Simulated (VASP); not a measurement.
Level of theory: PBE GGA, VASP's PBE PAW potentials (set 64) (plane waves; VASP 6.6.1).

Input for VASP

**POSCAR**
```
TlBr
1
    4.0698000000     0.0000000000     0.0000000000
    0.0000000000     4.0698000000     0.0000000000
    0.0000000000     0.0000000000     4.0698000000
Tl Br
1 1
Direct
  0.0294854784   0.0122856160   0.0000000000
  0.5000000000   0.5000000000   0.5000000000
```

**KPOINTS**
```
Automatic mesh
0
Gamma
5 5 5
0 0 0
```

INCAR:
```
LREAL  =  F   # projection in real space or not
SYSTEM  =  TlBr
NSW  =  40
SIGMA  =  0.05   # width (eV)
ISMEAR  =  0
NELM  =  100
LMAXMIX  =  4   # l cut-off of mixed one-centre charges
PREC  =  Accurate
ENCUT  =  400
ISIF  =  2
LWAVE  =  F
LCHARG  =  F
EDIFF  =  1E-6   # SCF stop (eV)
ALGO  =  Normal   # blocked Davidson
LASPH  =  T   # aspherical one-centre terms
EDIFFG  =  -0.01   # ionic stop
IBRION  =  2   # conjugate gradients
GGA  =  PE   # PBE
```

POTCAR, in this order: Tl_d Br (PBE.64 set). Program: vasp_std.

The run wrote:

### OSZICAR
```
       N       E                     dE             d eps       ncg     rms          rms(c)
DAV:   1     0.846807449006E+02    0.84681E+02   -0.85278E+03  1132   0.994E+02
DAV:   2    -0.236937205443E+01   -0.87050E+02   -0.84668E+02  1368   0.216E+02
DAV:   3    -0.583507935168E+01   -0.34657E+01   -0.34609E+01  1164   0.398E+01
DAV:   4    -0.585449621201E+01   -0.19417E-01   -0.19416E-01  1332   0.372E+00
DAV:   5    -0.585466648683E+01   -0.17027E-03   -0.17027E-03  1194   0.336E-01    0.254E+00
DAV:   6    -0.557363084230E+01    0.28104E+00   -0.49751E-01  1266   0.377E+00    0.148E+00
DAV:   7    -0.554352917243E+01    0.30102E-01   -0.17160E-01  1116   0.193E+00    0.829E-01
DAV:   8    -0.554449801685E+01   -0.96884E-03   -0.21509E-02  1116   0.104E+00    0.144E-01
DAV:   9    -0.554416873911E+01    0.32928E-03   -0.22764E-03  1302   0.265E-01    0.850E-02
DAV:  10    -0.554434736300E+01   -0.17862E-03   -0.48749E-04  1098   0.120E-01    0.277E-02
DAV:  11    -0.554433902276E+01    0.83402E-05   -0.63435E-05  1230   0.549E-02    0.637E-03
DAV:  12    -0.554434022953E+01   -0.12068E-05   -0.45261E-06  1194   0.146E-02    0.266E-03
DAV:  13    -0.554434032904E+01   -0.99508E-07   -0.21727E-07   612   0.310E-03
   1 F= -.55443403E+01 E0= -.55443403E+01  d E =-.554434E+01
```

### OUTCAR
```
------------------------ aborting loop because EDIFF is reached ----------------------------------------
  FORCE on cell =-STRESS in cart. coord.  units (eV):
  Direction    XX          YY          ZZ          XY          YZ          ZX
  --------------------------------------------------------------------------------------
  Total       -0.0954930     -0.1069750     -0.1095485      0.0113883      0.0000000      0.0000000
  in kB       -2.2696702     -2.5425750     -2.6037401      0.2706770      0.0000000      0.0000000
  external PRESSURE =      -2.4719951 kB  Pullay stress =       0.0000000 kB
  volume of cell :       67.41
      direct lattice vectors                 reciprocal lattice vectors
     4.069800000  0.000000000  0.000000000     0.245712320  0.000000000  0.000000000
     0.000000000  4.069800000  0.000000000     0.000000000  0.245712320  0.000000000
     0.000000000  0.000000000  4.069800000     0.000000000  0.000000000  0.245712320
  FREE ENERGIE OF THE ION-ELECTRON SYSTEM (eV)
  ---------------------------------------------------
  free  energy   TOTEN  =        -5.5443403290 eV

  energy  without entropy=       -5.5443403290  energy(sigma->0) =       -5.54434033

 reached required accuracy - stopping structural energy minimisation
```
(Selected blocks of OUTCAR.)

The compound is TlBr in the CsCl type structure. The cell was not relaxed at this level, atoms are displaced from their ideal sites.
